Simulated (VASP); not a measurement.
# Sn₆O₁₁: nudged elastic band

Sn₆O₁₁, defect, 17 atoms in the cell. PBE, nudged elastic band; PAW potentials Sn_d, O (PBE set).

Path: a O atom hops into a neighbouring O vacancy; Moving images: 3; Length of the hop (Å): 2.585.

## Input

INCAR.step1:
```
SYSTEM = Sn6O11
PREC     = Normal         ! precision mode
ENCUT    = 400            ! plane-wave cutoff, eV
EDIFF    = 1E-6           ! SCF threshold, eV
ISMEAR   = 0              ! smearing method
SIGMA    = 0.05           ! smearing width, eV
LREAL    = .FALSE.        ! projectors in reciprocal space
LASPH    = .TRUE.         ! aspherical terms in the spheres
NELM     = 100            ! most SCF steps
ALGO     = Normal         ! electronic algorithm
LWAVE    = .FALSE.        ! write WAVECAR
LCHARG   = .FALSE.        ! write CHGCAR
ISYM     = 0            
IBRION   = 2              ! ionic algorithm
NSW      = 100            ! ionic steps
ISIF     = 2              ! what is computed and relaxed
EDIFFG   = -0.02          ! ionic threshold
POTIM    = 0.5            ! step
KPAR     = 6             
```

INCAR.step3, as INCAR.step1 but for:
```
- IBRION = 2
- NSW = 100
- ISIF = 2
- EDIFFG = -0.02
- POTIM = 0.5
- KPAR = 6
+ IBRION = 1
+ POTIM = 0.3
+ NSW = 200
+ EDIFFG = -0.05
+ SPRING = -5
+ IMAGES = 3
+ KPAR = 2
```

KPOINTS:
```
k-points
0
Gamma
  3 3 2
```

00/POSCAR:
```
Sn6O11
1.0
    4.7380000000      0.0000000000      0.0000000000
    0.0000000000      4.7380000000      0.0000000000
    0.0000000000      0.0000000000      9.5595000000
Sn O
6 11
Direct
    0.5254997583      0.4745002422      0.1666668921
    0.4941546752      0.5058452732      0.5001327156
    0.4941547741      0.5058452712      0.8332004190
    0.9930636908      0.0069362981      0.0069098376
    0.9930636129      0.0069363974      0.3264236078
    0.9973832128      0.0026167848      0.6666664955
    0.8011736642      0.1988261999      0.4987293654
    0.8011737781      0.1988263993      0.8346040167
    0.6997509642      0.6896575363      0.0010166056
    0.6997509357      0.6896574107      0.3323166202
    0.6890897426      0.7005228024      0.6666666789
    0.2067779782      0.7932220038      0.1666666322
    0.1888503968      0.8111495937      0.4965185721
    0.1888505074      0.8111494861      0.8368148072
    0.3103425142      0.3002489581      0.0010166278
    0.3103425870      0.3002490955      0.3323166418
    0.2994772076      0.3109102473      0.6666667977
```

01/POSCAR:
```
Sn6O11
1.0
    4.7380000000      0.0000000000      0.0000000000
    0.0000000000      4.7380000000      0.0000000000
    0.0000000000      0.0000000000      9.5595000000
Sn O
6 11
Direct
    0.5120700577      0.4879298499      0.1666750840
    0.5042893278      0.4955470572      0.5003209675
    0.5044515320      0.4957322161      0.8330084403
    0.9941796668      0.0058466935     -0.0120682167
    0.9940994944      0.0058541064      0.3454422751
    1.0068018557     -0.0068016588      0.6667111149
    0.8066193270      0.1933805716      0.5026576902
    0.8066205669      0.1933794218      0.8306681303
    0.7016206164      0.6842023638     -0.0004657876
    0.7015941790      0.6841796254      0.3338116488
    0.7002274023      0.6886860235      0.6666712048
    0.1137099071      0.8862896252      0.1665520524
    0.2018440608      0.7981559107      0.5000388144
    0.2018397036      0.7981602241      0.8332941949
    0.3158155312      0.2983973390     -0.0004770927
    0.3158033186      0.2983885851      0.3337996824
    0.3113134527      0.2997720455      0.6666931302
```

02/POSCAR:
```
Sn6O11
1.0
    4.7380000000      0.0000000000      0.0000000000
    0.0000000000      4.7380000000      0.0000000000
    0.0000000000      0.0000000000      9.5595000000
Sn O
6 11
Direct
    0.5167622440      0.4832384609      0.1666798049
    0.5101592629      0.4884544390      0.5005734019
    0.5115564391      0.4894779414      0.8327529244
    1.0105307814     -0.0099538069     -0.0231394009
    1.0102670205     -0.0105053767      0.3567018485
    1.0112003614     -0.0111989899      0.6667357941
    0.8101676561      0.1898371010      0.5038082932
    0.8101495832      0.1898480667      0.8295203582
    0.7026312837      0.6800697722     -0.0013315454
    0.7024830183      0.6799222066      0.3347435223
    0.7054951576      0.6831462446      0.6666289697
    0.0106704618      0.9893396413      0.1663190068
    0.2119846545      0.7880198398      0.5035228218
    0.2119821237      0.7880154965      0.8297895622
    0.3200465999      0.2974852563     -0.0014086954
    0.3199501173      0.2973893232      0.3346778183
    0.3168632346      0.2945143840      0.6667588485
```

03/POSCAR:
```
Sn6O11
1.0
    4.7380000000      0.0000000000      0.0000000000
    0.0000000000      4.7380000000      0.0000000000
    0.0000000000      0.0000000000      9.5595000000
Sn O
6 11
Direct
    0.5119932553      0.4880066542      0.1666753756
    0.5181767130      0.4816606595      0.5003207578
    0.5183394339      0.4818431551      0.8330088916
    1.0283125721     -0.0282863460     -0.0120548355
    1.0283047983     -0.0283508922      0.3454274243
    1.0158573711     -0.0158571735      0.6667106783
    0.8207959575      0.1792040155      0.5000687446
    0.8208009558      0.1791989776      0.8332631893
    0.7068863673      0.6789457476     -0.0004648106
    0.7068638941      0.6789195278      0.3338106561
    0.7113432983      0.6775703981      0.6666713438
   -0.0913611888      1.0913607278      0.1665531338
    0.2160113365      0.7839885513      0.5026190297
    0.2160107068      0.7839892822      0.8307080569
    0.3210721327      0.2931314138     -0.0004760691
    0.3210633345      0.2931191269      0.3337987410
    0.3224290616      0.2886561743      0.6666930257
```

04/POSCAR:
```
Sn6O11
1.0
    4.7380000000      0.0000000000      0.0000000000
    0.0000000000      4.7380000000      0.0000000000
    0.0000000000      0.0000000000      9.5595000000
Sn O
6 11
Direct
    0.4971945924      0.5028054111      0.1666666750
    0.5285393838      0.4714605732      0.5001328254
    0.5285393870      0.4714606570      0.8332005075
    1.0296305168     -0.0296305316      0.0069097855
    1.0296306202     -0.0296306048      0.3264235345
    1.0253108511     -0.0253108504      0.6666666538
    0.8338436803      0.1661563121      0.4965185018
    0.8338436463      0.1661563528      0.8368148132
    0.7123514693      0.6770569198      0.0010166614
    0.7123514653      0.6770569627      0.3323166534
    0.7232169465      0.6663955904      0.6666666122
   -0.1840838709      1.1840838561      0.1666666700
    0.2215203477      0.7784795178      0.4987293602
    0.2215204644      0.7784796891      0.8346039890
    0.3229430246      0.2876485516      0.0010166848
    0.3229430706      0.2876485349      0.3323166764
    0.3336044047      0.2767830582      0.6666667293
```

POSCAR.step1:
```
Sn6O11
1.0
    4.7380000000      0.0000000000      0.0000000000
    0.0000000000      4.7380000000      0.0000000000
    0.0000000000      0.0000000000      9.5595000000
Sn O
6 11
Direct
    0.5000000000      0.5000000000      0.1666666667
    0.5000000000      0.5000000000      0.5000000000
    0.5000000000      0.5000000000      0.8333333333
    0.0000000000      0.0000000000      0.0000000000
    0.0000000000      0.0000000000      0.3333333333
    0.0000000000      0.0000000000      0.6666666667
    0.8071000000      0.1929000000      0.5000000000
    0.8071000000      0.1929000000      0.8333333333
    0.6929000000      0.6929000000      0.0000000000
    0.6929000000      0.6929000000      0.3333333333
    0.6929000000      0.6929000000      0.6666666667
    0.1929000000      0.8071000000      0.1666666667
    0.1929000000      0.8071000000      0.5000000000
    0.1929000000      0.8071000000      0.8333333333
    0.3071000000      0.3071000000      0.0000000000
    0.3071000000      0.3071000000      0.3333333333
    0.3071000000      0.3071000000      0.6666666667
```

POSCAR.step2:
```
Sn6O11
1.0
    4.7380000000      0.0000000000      0.0000000000
    0.0000000000      4.7380000000      0.0000000000
    0.0000000000      0.0000000000      9.5595000000
Sn O
6 11
Direct
    0.5000000000      0.5000000000      0.1666666667
    0.5000000000      0.5000000000      0.5000000000
    0.5000000000      0.5000000000      0.8333333333
    0.0000000000      0.0000000000      0.0000000000
    0.0000000000      0.0000000000      0.3333333333
    0.0000000000      0.0000000000      0.6666666667
    0.8071000000      0.1929000000      0.5000000000
    0.8071000000      0.1929000000      0.8333333333
    0.6929000000      0.6929000000      0.0000000000
    0.6929000000      0.6929000000      0.3333333333
    0.6929000000      0.6929000000      0.6666666667
   -0.1929000000      1.1929000000      0.1666666667
    0.1929000000      0.8071000000      0.5000000000
    0.1929000000      0.8071000000      0.8333333333
    0.3071000000      0.3071000000      0.0000000000
    0.3071000000      0.3071000000      0.3333333333
    0.3071000000      0.3071000000      0.6666666667
```

Commands (each step's output is kept before the next begins):
```
cat potpaw_PBE.64/Sn_d/POTCAR potpaw_PBE.64/O/POTCAR > POTCAR
cp INCAR.step1 INCAR
cp POSCAR.step1 POSCAR
mpirun -np 6 vasp_std > vasp.out
cp POSCAR.step2 POSCAR
mpirun -np 6 vasp_std > vasp.out
# 00 and 04 hold the relaxed ends, the second shifted as a whole so that the mean position stays; the images between are interpolated (pair-distance (IDPP))
cp INCAR.step3 INCAR
mpirun -np 6 vasp_std > vasp.out
```

## Result

- Barrier (eV): 3.082
- Barrier of the reverse step (eV): 3.082
- Energy of the second end over the first (eV): 0.000
- Top of the path (share of its length): 0.50
- Length of the path (Å): 3.79
- Steps of the band: 32
- Ionic steps, all stages: 68
- Electronic steps, all stages: 909

Energy along the relaxed band:

| Image | Distance along the path (Å) | Energy above the first end (eV) | Slope along the path (eV/Å) | Largest force across the path (eV/Å) |
|---|---|---|---|---|
| 0 | 0.000 | 0.000 | relaxed end |  |
| 1 | 0.920 | 0.891 | 2.572 | 0.042 |
| 2 | 1.867 | 3.075 | 0.347 | 0.025 |
| 3 | 2.820 | 1.103 | -2.702 | 0.033 |
| 4 | 3.793 | 0.000 | relaxed end |  |

The cell is SnO2 (18 atoms) with one O atom missing.

No image sits on the top: the highest one reads 3.075 eV, and the cubic through energies and slopes puts the barrier at 3.082 eV.

The two ends have the same energy within 0.01 eV.

Limits: the cell holds 17 atoms, so the vacancy or interstitial meets its own images and the barrier isn't that of a lone defect.

VASP 6.6.1 took 1421 s on 6 cores (Intel Xeon Platinum 8488C (Sapphire Rapids)), a shared host.
